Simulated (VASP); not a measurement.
Computed with LDA (Ceperley-Alder, Perdew-Zunger), VASP's LDA PAW potentials (set 64) (plane waves; VASP 6.6.1).

A VASP calculation is set up with these files.

INCAR:
```
ALGO=Normal
EDIFF=1E-6
ENCUT=520
ISMEAR=0
ISPIN=2
ISYM=0
LASPH=.TRUE.
LCHARG=.FALSE.
LORBIT=10
LREAL=.FALSE.
LWAVE=.TRUE.
MAGMOM=0
NELM=100
NUPDOWN=0
PREC=Normal
SIGMA=0.01
SYSTEM=Be atom
```

File POSCAR:
```
Be atom
1
   12.0000000000     0.0000000000     0.0000000000
    0.0000000000    12.5000000000     0.0000000000
    0.0000000000     0.0000000000    13.0000000000
Be
1
Direct
  0.0000000000   0.0000000000   0.0000000000
```

File KPOINTS:
```
Automatic mesh
0
Gamma
1 1 1
0 0 0
```

POTCAR, in this order: Be (LDA.64 set). Program: vasp_gam.

The run wrote:

### OSZICAR
```
       N       E                     dE             d eps       ncg     rms          rms(c)
DAV:   1     0.757579193002E+00    0.75758E+00   -0.12597E+02    20   0.799E+01
DAV:   2     0.120047349471E-01   -0.74557E+00   -0.74557E+00    40   0.110E+01
DAV:   3     0.889945638988E-02   -0.31053E-02   -0.31053E-02    30   0.128E+00
DAV:   4     0.889496103628E-02   -0.44954E-05   -0.44954E-05    20   0.369E-02
DAV:   5     0.889483357830E-02   -0.12746E-06   -0.12746E-06    20   0.624E-03    0.852E-03
DAV:   6     0.889607040937E-02    0.12368E-05   -0.78511E-07    20   0.300E-03    0.522E-03
DAV:   7     0.889524456995E-02   -0.82584E-06   -0.17704E-06    20   0.445E-03
   1 F= 0.88952446E-02 E0= 0.88952446E-02  d E =-.176488E-12  mag=    -0.0000
```

### OUTCAR
```
------------------------ aborting loop because EDIFF is reached ----------------------------------------
  FORCE on cell =-STRESS in cart. coord.  units (eV):
  Direction    XX          YY          ZZ          XY          YZ          ZX
  --------------------------------------------------------------------------------------
  Total       -0.0010779     -0.0006946     -0.0005453     -0.0000001     -0.0000003     -0.0000003
  in kB       -0.0008856     -0.0005707     -0.0004480     -0.0000001     -0.0000003     -0.0000002
  external PRESSURE =      -0.0006348 kB  Pullay stress =       0.0000000 kB
  volume of cell :     1950.00
      direct lattice vectors                 reciprocal lattice vectors
    12.000000000  0.000000000  0.000000000     0.083333333  0.000000000  0.000000000
     0.000000000 12.500000000  0.000000000     0.000000000  0.080000000  0.000000000
     0.000000000  0.000000000 13.000000000     0.000000000  0.000000000  0.076923077
 POSITION                                       TOTAL-FORCE (eV/Angst)
 -----------------------------------------------------------------------------------
      0.00000      0.00000      0.00000         0.000000     -0.000001      0.000001
 -----------------------------------------------------------------------------------
    total drift:                                0.000000     -0.000001      0.000001
  FREE ENERGIE OF THE ION-ELECTRON SYSTEM (eV)
  ---------------------------------------------------
  free  energy   TOTEN  =         0.0088952446 eV

  energy  without entropy=        0.0088952446  energy(sigma->0) =        0.00889524

 total charge

# of ion       s       p       d       tot
------------------------------------------
    1        0.665   0.000   0.000   0.665

 magnetization (x)

# of ion       s       p       d       tot
------------------------------------------
    1        0.000   0.000   0.000   0.000
```
(Selected blocks of OUTCAR.)

The atom is in its closed-shell 2s² singlet ground state, with no moment.

The cell is a free atom in a box.
